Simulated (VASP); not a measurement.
These are LDA (Ceperley-Alder, Perdew-Zunger), VASP's LDA PAW potentials (set 64) (plane waves; VASP) values and carry that method's errors.

VASP input:

### INCAR
```
! general
SYSTEM  = P2Ru
PREC    = Accurate
ENCUT   = 300
LREAL   = F
LASPH   = T

! electronic loop
EDIFF   = 1E-6
NELM    = 100
ALGO    = Normal
LMAXMIX = 4

! smearing
ISMEAR  = -1
SIGMA   = 0.01

! ions
ISIF    = 2

! output
LWAVE   = F
LCHARG  = F
```

### KPOINTS
```
Automatic
0
G
  5 4 8
```

### POSCAR
```
P2Ru
1.0
  4.9222820000   0.0000000000   0.0000000000
  0.0000000000   5.6833490000   0.0000000000
  0.0000000000   0.0000000000   2.7910130000
P Ru
4 2
Cartesian
  1.6621561858   4.9661671897   1.3955065000
  3.2601258142   0.7171818103   1.3955065000
  4.1232971858   3.5588563103   0.0000000000
  0.7989848142   2.1244926897   0.0000000000
  2.4611410000   2.8416745000   1.3955065000
  0.0000000000   0.0000000000   0.0000000000
```

POTCAR, in this order: P Ru_pv (LDA.64 set). Program: vasp_std.

The resulting files:

OSZICAR:
```
       N       E                     dE             d eps       ncg     rms          rms(c)
DAV:   1     0.280516600523E+03    0.28052E+03   -0.19525E+04  2920   0.109E+03
DAV:   2    -0.357590350413E+02   -0.31628E+03   -0.30623E+03  2968   0.339E+02
DAV:   3    -0.507241991853E+02   -0.14965E+02   -0.14623E+02  3080   0.682E+01
DAV:   4    -0.510030939692E+02   -0.27889E+00   -0.27773E+00  2932   0.908E+00
DAV:   5    -0.510103572423E+02   -0.72633E-02   -0.72599E-02  2980   0.140E+00    0.324E+01
DAV:   6    -0.498759035313E+02    0.11345E+01   -0.10915E+01  2860   0.250E+01    0.980E+00
DAV:   7    -0.495270162674E+02    0.34889E+00   -0.39697E+00  2808   0.155E+01    0.997E+00
DAV:   8    -0.493498005240E+02    0.17722E+00   -0.59606E-01  2808   0.637E+00    0.690E-01
DAV:   9    -0.493493313931E+02    0.46913E-03   -0.54541E-02  3092   0.133E+00    0.368E-01
DAV:  10    -0.493487334815E+02    0.59791E-03   -0.42943E-03  2868   0.492E-01    0.177E-01
DAV:  11    -0.493487009009E+02    0.32581E-04   -0.34951E-04  2840   0.125E-01    0.494E-02
DAV:  12    -0.493486939135E+02    0.69874E-05   -0.71505E-05  2884   0.655E-02    0.228E-02
DAV:  13    -0.493486939674E+02   -0.53830E-07   -0.69152E-06  2848   0.151E-02
   1 F= -.49348694E+02 E0= -.49348694E+02  d E =-.235074E-09
```

### OUTCAR
```
------------------------ aborting loop because EDIFF is reached ----------------------------------------
  FORCE on cell =-STRESS in cart. coord.  units (eV):
  Direction    XX          YY          ZZ          XY          YZ          ZX
  --------------------------------------------------------------------------------------
  Total       11.9742947     10.8307335      7.8557856      0.0000000      0.0000000      0.0000000
  in kB      245.7128374    222.2469334    161.2009252      0.0000000      0.0000000      0.0000000
  external PRESSURE =     209.7202320 kB  Pullay stress =       0.0000000 kB
  volume of cell :       78.08
      direct lattice vectors                 reciprocal lattice vectors
     4.922282000  0.000000000  0.000000000     0.203157804  0.000000000  0.000000000
     0.000000000  5.683349000  0.000000000     0.000000000  0.175952594  0.000000000
     0.000000000  0.000000000  2.791013000     0.000000000  0.000000000  0.358292849
  FREE ENERGIE OF THE ION-ELECTRON SYSTEM (eV)
  ---------------------------------------------------
  free  energy   TOTEN  =       -49.3486939674 eV

  energy  without entropy=      -49.3486939671  energy(sigma->0) =      -49.34869397
```
(Selected blocks of OUTCAR.)

**OUTCAR**
```
 val. band max:       11.2552909288   @ k =   0.0000   0.5000   0.5000

 cond. band min:      11.6050378611   @ k =   0.0000   0.0000   0.2500


 Fermi energy:        11.4302589881

 k-point     1 :       0.0000    0.0000    0.0000
  band No.  band energies     occupation
      1     -31.3853      2.00000
      2     -31.3782      2.00000
      3     -31.1405      2.00000
      4     -31.1384      2.00000
      5     -31.0237      2.00000
      6     -31.0110      2.00000
      7      -3.7495      2.00000
      8      -1.6464      2.00000
      9       1.1428      2.00000
     10       1.8551      2.00000
     11       3.7523      2.00000
     12       5.0209      2.00000
     13       5.4817      2.00000
     14       6.5367      2.00000
     15       7.1190      2.00000
     16       7.8068      2.00000
     17       7.9689      2.00000
     18       8.4808      2.00000
     19       8.6089      2.00000
     20       8.7111      2.00000
     21       9.6805      2.00000
     22      10.1433      2.00000
     23      10.3703      2.00000
     24      10.7193      2.00000
     25      12.6952      0.00000
     26      14.4078      0.00000
     27      15.2220      0.00000
     28      15.3890      0.00000

 k-point     2 :       0.2000    0.0000    0.0000
  band No.  band energies     occupation
      1     -31.3849      2.00000
      2     -31.3791      2.00000
      3     -31.1403      2.00000
      4     -31.1386      2.00000
      5     -31.0226      2.00000
      6     -31.0123      2.00000
      7      -3.5133      2.00000
      8      -1.6473      2.00000
      9       1.0403      2.00000
     10       1.0615      2.00000
     11       4.1699      2.00000
     12       4.8786      2.00000
     13       5.3716      2.00000
     14       6.4447      2.00000
     15       7.3772      2.00000
     16       7.7428      2.00000
     17       8.3503      2.00000
     18       8.5547      2.00000
     19       8.6411      2.00000
     20       8.8823      2.00000
...
```

At this cut-off the stress carries a Pulay error, which pulls relaxed volumes low.

The structure comes from a computed database's P2Ru entry; how it stands against other phases isn't given here. The cell was not relaxed at this level, and its volume differs by -5.9 % from the start's.
